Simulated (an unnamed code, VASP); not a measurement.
Given: the input of a run of VASP 6.6.1 on TiSe.

INCAR

```
ALGO     = Normal         # electronic algorithm
EDIFF    = 1E-7           # SCF threshold, eV
ENCUT    = 520            # plane-wave cutoff, eV
GGA      = PS             # functional
ISIF     = 2              # what is computed and relaxed
ISMEAR   = -1             # smearing method
LASPH    = True           # aspherical terms in the spheres
LCHARG   = False          # write CHGCAR
LREAL    = False          # projectors in reciprocal space
LWAVE    = False          # write WAVECAR
NBANDS   = 26             # bands
NELM     = 60             # most SCF steps
PREC     = Accurate       # precision mode
SIGMA    = 0.05           # smearing width, eV
```

KPOINTS

```
k-points
0
Gamma
  9 9 5
```

POSCAR

```
TiSe
1.0
    3.6058343182      0.0000000000      0.0000000000
   -1.8029171591      3.1227441214      0.0000000000
    0.0000000000      0.0000000000      6.3018514918
Se Ti
2 2
Direct
    0.6666666667      0.3333333333      0.7500000000
    0.3333333333      0.6666666667      0.2500000000
    0.0000000000      0.0000000000      0.5000000000
    0.0000000000      0.0000000000      0.0000000000
```

Potentials or basis: VASP PAW PBE potentials, release 64 (Se, Ti_sv).

Run with:

```sh
$ cat potpaw_PBE.64/Se/POTCAR potpaw_PBE.64/Ti_sv/POTCAR > POTCAR
$ mpirun -np 1 vasp_std > vasp.out
```

**Question.** Translate it to the unnamed code. Potentials there: unnamed-code PAW.

**Answer.** As run (the cutoff follows the program's own potentials):

Contents of input.yaml:

```yaml
crystal:
  lattice:
    - [3.6058343182, 0.0, 0.0]
    - [-1.8029171591, 3.1227441214, 0.0]
    - [0.0, 0.0, 6.3018514918]
  atoms:
    - { symbol: Se, position: [0.6666666667, 0.3333333333, 0.75] }
    - { symbol: Se, position: [0.3333333333, 0.6666666667, 0.25] }
    - { symbol: Ti, position: [0.0, 0.0, 0.5] }
    - { symbol: Ti, position: [0.0, 0.0, 0.0] }
hamiltonian:
  xc: pbesol
  pseudopotentials: { kind: paw }
kpoints:
  mp_grid: { grid: [9, 9, 5] }
scf:
  occupations: { method: fermi_dirac, width: 0.05 }
output:
  forces: true
  stress: true
  eigenvalues: true
```

Potentials or basis: unnamed-code PAW.

Run with:

```sh
$ dft run input.yaml --threads 1 --pin off --max-ram 3584MiB --backend cpu --events-out ev --progress --plain --runs-dir out
```

Both were run:

|  | VASP | unnamed code | unnamed code less VASP |
| --- | --- | --- | --- |
| gap on the k mesh at the Fermi level (eV) | none | none | - |
| pressure (GPa) | -4.7 | -5.0 | -0.24 |
| largest component of the traceless stress (GPa) | 5.42 | 5.41 | -0.010 |

A gap of «none» marks a metal or a gap that the smearing closes. The two sets of potentials don't hold the same shells in valence.

Caveats: the PAW data sets were made with another functional, which shifts forces and pressure a little (VASP); the PAW data sets come from PBE, with cores solved anew for the run's functional, which leaves a small shift of forces and pressure (unnamed code).

Run times:

- unnamed code: 4.7 s of wall time on 1 thread of an Intel Xeon at 2.3 GHz, started by `dft run input.yaml --threads 1 --pin off --max-ram 3584MiB --backend cpu --events-out ev --progress --plain --runs-dir out`.

Each time is that of a single run on a host shared with other jobs, which can slow it. A run may also have computed things that aren't shown. The unnamed code was a development build.
